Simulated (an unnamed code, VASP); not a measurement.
# Cross-check of Te2W (2H-WTe2 monolayer) between VASP and the unnamed code, part 2 of 2

One calculation is typed for both programs; each brings its own data sets. How far apart do they land? Of the first pair: The structure shown is the start of the unnamed-code relaxation below; VASP solves that cell, so the two are compared at the walk's first step.

VASP 6.6.1 and the unnamed code.

So far: The starting structure; the unnamed code: relaxation, PBE with D3(BJ); VASP: single point, PBE with D3(BJ), start cell, pair 1.

### 3. VASP: single point, PBE with D3(BJ), start cell, pair 1 (continued)

Level of this step: PBE with D3(BJ), no spin polarisation; plane waves and PAW (Te, W) (VASP).

Numbers of over 12 decimals in the logs are rounded to 6 here.

Parts of OUTCAR (step 3):

```text
ion  position               nearest neighbor table
   1  0.333  0.667  0.449-   3 2.86   3 2.86   3 2.86
   2  0.333  0.667  0.551-   3 2.86   3 2.86   3 2.86
   3  0.000  0.000  0.500-   1 2.86   2 2.86   1 2.86   2 2.86   1 2.86   2 2.86

  LATTYP: Found a hexagonal cell.
 ALAT       =     3.5500000000
 C/A-ratio  =    10.9813047887

 Subroutine GETGRP returns: Found 12 space group operations
 (whereof 12 operations were pure point group operations)

The static configuration has the point symmetry D_3h.

 Found     19 irreducible k-points:

   k-points           NKPTS =     19   k-points in BZ     NKDIM =     19   number of bands    NBANDS=     15

   dimension x,y,z NGX =    28 NGY =   28 NGZ =  294
   dimension x,y,z NGXF=    56 NGYF=   56 NGZF=  588

   ENCUT  =  520.0 eV  38.22 Ry    6.18 a.u.   6.60  6.60 72.48*2*pi/ulx,y,z

   NELECT =      18.0000    total number of electrons

 k-points in reciprocal lattice and weights: Automatic mesh
   0.00000000  0.00000000  0.00000000       0.007
   0.08333333 -0.00000000  0.00000000       0.042
   0.16666667 -0.00000000  0.00000000       0.042
   0.25000000 -0.00000000  0.00000000       0.042
   0.33333333 -0.00000000  0.00000000       0.042
   0.41666667 -0.00000000  0.00000000       0.042
   0.50000000 -0.00000000  0.00000000       0.021
   0.08333333  0.08333333  0.00000000       0.042
   0.16666667  0.08333333  0.00000000       0.083
[...]
0.33333333  0.25000000  0.00000000       0.083
   0.33333333  0.33333333  0.00000000       0.014

 dipolmoment           0.000000      0.000000      0.000000 electrons x Angstroem

 average (electrostatic) potential at core
       1 -96.7522       2 -96.7522       3 -48.3736

 E-fermi :  -1.9742

 k-point     1 :       0.0000    0.0000    0.0000
  band No.  band energies     occupation
    ...
      5      -3.6368      2.00000
      6      -3.6368      2.00000
      7      -3.2801      2.00000
      8      -2.9060      2.00000
      9      -2.9060      2.00000
     10       0.4703      0.00000
     11       0.4703      0.00000
     12       0.5383      0.00000
     13       0.5383      0.00000
     14       1.0985      0.00000
    ...

 k-point     2 :       0.0833   -0.0000    0.0000
  band No.  band energies     occupation
    ...
      5      -3.9023      2.00000
      6      -3.5582      2.00000
      7      -3.2517      2.00000
      8      -3.0425      2.00000
      9      -3.0171      2.00000
     10      -0.0722      0.00000
     11       0.0759      0.00000
     12       0.3627      0.00000
     13       0.5383      0.00000
     14       1.3484      0.00000
    ...

 k-point     3 :       0.1667   -0.0000    0.0000
  band No.  band energies     occupation
    ...
      5      -4.6166      2.00000
      6      -3.4679      2.00000
      7      -3.3734      2.00000
      8      -3.3415      2.00000
      9      -3.2355      2.00000
     10      -0.8878      0.00000
     11      -0.4020      0.00000
     12      -0.0336      0.00000
     13       0.6738      0.00000
     14       1.6486      0.00000
    ...

 Edisp (eV)   -1.09533

  Total      -3.90786    -3.90786    -8.63352    -0.00000     0.00000     0.00000
  in kB     -14.71568   -14.71567   -32.51090    -0.00000     0.00000     0.00000
  external pressure =      -20.65 kB  Pullay stress =        0.00 kB

  energy-cutoff  :      520.00
  volume of cell :      425.47
      direct lattice vectors                 reciprocal lattice vectors
     3.550000000  0.000000000  0.000000000     0.281690141  0.162633888  0.000000000
    -1.775000000  3.074390000  0.000000000     0.000000000  0.325267777  0.000000000
     0.000000000  0.000000000 38.983632000     0.000000000  0.000000000  0.025651792

 POSITION                                       TOTAL-FORCE (eV/Angst)
 -----------------------------------------------------------------------------------
      0.00000      2.04959     17.50000         0.000000     -0.000000      2.163898
      0.00000      2.04959     21.48363         0.000000     -0.000000     -2.163898
      0.00000      0.00000     19.49182        -0.000000      0.000000      0.000000
 -----------------------------------------------------------------------------------
    total drift:                                0.000000      0.000196     -0.000000

  FREE ENERGIE OF THE ION-ELECTRON SYSTEM (eV)
  ---------------------------------------------------
  free  energy   TOTEN  =       -20.1786715139 eV

  energy  without entropy=      -20.1786627431  energy(sigma->0) =      -20.17866713

 vacuum level on the upper side and lower side of the slab         2.062         2.062

 total charge
# of ion       s       p       d       tot
------------------------------------------
    1        1.384   1.928   0.050   3.362
    2        1.384   1.928   0.050   3.362
    3        0.462   0.424   3.920   4.806
--------------------------------------------------
tot          3.231   4.281   4.019  11.531

[... 3 further parts left out ...]
```

This run has no spin polarisation, so a moment on W, if there is one, isn't seen. The data set W keeps the semicore shell frozen, which is cheaper and a little less accurate.

### 4. Differences

Known differences besides the potentials themselves: the unnamed code cuts the interaction across the vacuum, VASP repeats the sheet with a dipole correction (LDIPOL); the data sets hold 46 valence electrons in the unnamed code (on its PAW soft_1 files) and 18 in VASP; the cutoff is 420 eV in the unnamed code and 520 eV in VASP. Total energies have different zeros and are not compared.

Forces (eV/Å; atoms numbered as in POSCAR):

| atom | unnamed code x, y, z | VASP x, y, z |
| --- | --- | --- |
| Te1 | 0.000, 0.000, 2.089 | 0.000, 0.000, 2.164 |
| Te2 | 0.000, 0.000, -2.089 | 0.000, 0.000, -2.164 |
| W3 | 0.000, 0.000, 0.000 | 0.000, 0.000, 0.000 |

The forces differ by 35 meV/Å r.m.s., which is 3.5 % of the r.m.s. force of 1.020 eV/Å (both taken over all components). Where the cell holds vacuum, a pressure given here is an average over it and none of the material.

### 5. The unnamed code: relaxation, PBE with D3(BJ)

This run makes the geometry at which the two programs are then compared.

The structure compared here is the end of the unnamed-code relaxation.

This is the run of step 2 again, met here at its other cell.

### 6. VASP: single point, PBE with D3(BJ), relaxed cell, pair 2

The same cell, functional, mesh and smearing now go to VASP, with its own data sets.

Contents of INCAR:

```
SYSTEM = Te2W
PREC = Accurate
ENCUT = 520
EDIFF = 1E-06
NELM = 120
ISMEAR = -1
SIGMA = 0.05
LREAL = .FALSE.
ALGO = Normal
GGA = PE
IVDW = 12
NBANDS = 15
LASPH = .TRUE.
LORBIT = 11
LWAVE = .FALSE.
LCHARG = .FALSE.
ISIF = 2
LDIPOL = .TRUE.
IDIPOL = 3
DIPOL = 0.5 0.5 0.5
LVHAR = .TRUE.
GGA_COMPAT = .FALSE.
EFERMI = MIDGAP
NELMDL = -8
```

Contents of POSCAR:

```
Te2W
1.0
    3.5099421023      0.0000000000      0.0000000000
   -1.7549710511      3.0396990264      0.0000000000
    0.0000000000      0.0000000000     38.9836318417
Te W
2 1
Direct
    0.3333333333      0.6666666667      0.4532089485
    0.3333333333      0.6666666667      0.5467910515
    0.0000000000      0.0000000000      0.5000000000
```

Contents of KPOINTS:

```
Automatic mesh
0
Gamma
12 12 1
0 0 0
```

The projector-augmented-wave data sets are Te and W (PBE family, release 64).

Run with:

```console
mpirun -np 1 vasp_std
```

The program printed:

```text
[... set-up lines as in an earlier step ...]
 entering main loop
       N       E                     dE             d eps       ncg     rms          rms(c)
DAV:   1     0.127212357358E+03    0.12721E+03   -0.49503E+03   570   0.792E+02
DAV:   2    -0.372536253897E+01   -0.13094E+03   -0.11995E+03   996   0.125E+02
DAV:   3    -0.196701017588E+02   -0.15945E+02   -0.15742E+02   794   0.583E+01
DAV:   4    -0.201960143728E+02   -0.52591E+00   -0.52199E+00   757   0.140E+01
[...]
DAV:  24    -0.194713492612E+02   -0.58589E-05   -0.17884E-07   509   0.177E-03    0.886E-04
DAV:  25    -0.194713518218E+02   -0.25607E-05   -0.61788E-08   509   0.991E-04    0.108E-03
DAV:  26    -0.194713523618E+02   -0.53997E-06   -0.69936E-09   537   0.374E-04
   1 F= -.20636995E+02 E0= -.20636995E+02  d E =-.359773E-06
```

From OUTCAR (step 6):

```text
 Edisp (eV)   -1.16564

  Total      -0.23886    -0.23886    -0.28274    -0.00000     0.00000     0.00000
  in kB      -0.92009    -0.92009    -1.08914    -0.00000     0.00000     0.00000
  external pressure =       -0.98 kB  Pullay stress =        0.00 kB

 POSITION                                       TOTAL-FORCE (eV/Angst)
 -----------------------------------------------------------------------------------
     -0.00000      2.02647     17.66773        -0.000000     -0.000000      0.073720
     -0.00000      2.02647     21.31590        -0.000000      0.000000     -0.073720
      0.00000      0.00000     19.49182         0.000000      0.000000      0.000000
 -----------------------------------------------------------------------------------
    total drift:                                0.000000     -0.000000     -0.000000

  FREE ENERGIE OF THE ION-ELECTRON SYSTEM (eV)
  ---------------------------------------------------
  free  energy   TOTEN  =       -20.6369947937 eV

  energy  without entropy=      -20.6369944340  energy(sigma->0) =      -20.63699461

[... 1 part as in an earlier step ...]

[... 2 further parts left out ...]
[key lines of the parts left out:]
E-fermi :  -1.9395
```

### 7. Side by side

What differs besides the data sets and the points named for the pairs above, as far as they apply: the data sets hold 46 valence electrons in the unnamed code (on its PAW soft_1 files) and 18 in VASP. Total energies have different zeros and are not compared.

The two programs side by side:

| quantity | unnamed code | VASP | difference |
| --- | --- | --- | --- |
| gap on the k mesh (eV) | 1.198 | 1.187 | +0.011 |

Forces (eV/Å; atoms numbered as in POSCAR):

| atom | unnamed code x, y, z | VASP x, y, z |
| --- | --- | --- |
| Te1 | 0.000, 0.000, 0.002 | 0.000, 0.000, 0.074 |
| Te2 | 0.000, 0.000, -0.002 | 0.000, 0.000, -0.074 |
| W3 | 0.000, 0.000, 0.000 | 0.000, 0.000, 0.000 |

The forces differ by 34 meV/Å r.m.s., where the r.m.s. force is 0.001 eV/Å in the unnamed code and 0.035 eV/Å in VASP: the atoms lie near their places of rest in the unnamed code, so a percentage would say little (all taken over all components). A gap on the mesh is an upper bound, since the band edges may lie between its points; neither run holds spin-orbit coupling, which can move the band edges of a compound of W. Where the cell holds vacuum, a pressure given here is an average over it and none of the material.

### 8. Outcome

* r.m.s. force difference (single point, PBE with D3(BJ), start cell, pair 1): 3.5 % of the r.m.s. force
* r.m.s. force difference (single point, PBE with D3(BJ), relaxed cell, pair 2): 34 meV/Å

What this shows: The r.m.s. force difference is 34 meV/Å (single point, PBE with D3(BJ), relaxed cell, pair 2), beyond the 12 meV/Å picked in this series as the mark of a large difference. The data sets hold unlike numbers of valence electrons (46 in the unnamed code and 18 in VASP), so part of the differences may come from the potentials. What causes the difference of the single point, PBE with D3(BJ), start cell, pair 1 pair stays open here. What causes the difference of the single point, PBE with D3(BJ), relaxed cell, pair 2 pair stays open here. Such differences can come from data sets, numerical settings and the points named under the comparisons, not from the functional's error against experiment.

[Lines on the potential files, build, host, timing and source positions are cut from VASP's logs without a mark.]

[Logs are printed without paths, hosts, clocks, repeated set-up lines and the standing remarks that a program may print on its own settings, such as how far it seeks lower states.]

[Hosts, paths, dates, database ids (printed as entryN), source tags and the programs' standing remarks are cut or masked in the printed files.]

[VASP runs that did not converge can be left out without a line of their own.]
